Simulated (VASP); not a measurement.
Here is a VASP 6.6.1 calculation.

The input INCAR:

```
ALGO = Fast
EDIFF = 1E-7
ENCUT = 520
GGA = RE
ISIF = 2
ISMEAR = -1
LASPH = T
LCHARG = F
LREAL = F
LWAVE = F
NBANDS = 66
NELM = 100
PREC = Accurate
SIGMA = 0.1
```

Contents of KPOINTS:

```
Automatic mesh
0
Gamma
  5 5 2
  0 0.5 0.5
```

Contents of POSCAR:

```
NaZrBeSbRu2
1.0
   -4.4737330000     -0.0061600000      0.0079250000
   -2.2315320000      3.8747240000      0.0052520000
    0.0233920000     -0.0043970000    -13.3140280000
Sb Be Na Ru Zr
2 2 2 4 2
Direct
    0.2248500000      0.1048060000      0.9280920000
    0.5730430000      0.4293740000      0.6301260000
    0.2107850000      0.1092620000      0.6279750000
    0.5797600000      0.4260800000      0.9269590000
    0.9120650000      0.7668310000      0.4818370000
    0.9177440000      0.7514030000      0.7697050000
    0.3731970000      0.3552320000      0.0977050000
    0.8789910000      0.3570480000      0.0993660000
    0.3680060000      0.8635090000      0.1038770000
    0.5287400000      0.5361970000      0.2749580000
    0.2054970000      0.2190340000      0.3129160000
    0.8684050000      0.8519140000      0.2326450000
```

Potentials or basis: VASP PAW PBE potentials, release 64 (Sb, Be, Na_pv, Ru_pv, Zr_sv).

Run with:

```sh
$ cat potpaw_PBE.64/Sb/POTCAR potpaw_PBE.64/Be/POTCAR potpaw_PBE.64/Na_pv/POTCAR potpaw_PBE.64/Ru_pv/POTCAR potpaw_PBE.64/Zr_sv/POTCAR > POTCAR
$ mpirun -np 1 vasp_std > vasp.out
```

(1) What does it give for the pressure?

(2) Predict the band gap on the k mesh.

(3) Predict the largest force.

## Answers

(1) 26.7 GPa.

(2) none (metal or under the smearing width).

(3) 4.179 eV/Å.

Caveat: so large a pressure means that the cell lies far from this level's equilibrium, or that cutoff or potentials fall short; the potentials were made for another functional, which shifts forces and pressure.

Timing: the revPBE single point behind this (12 atoms in its input) needed 27 min on one MPI rank of Intel Xeon Platinum 8488C (Sapphire Rapids). The host was shared with other jobs, which can slow a run.
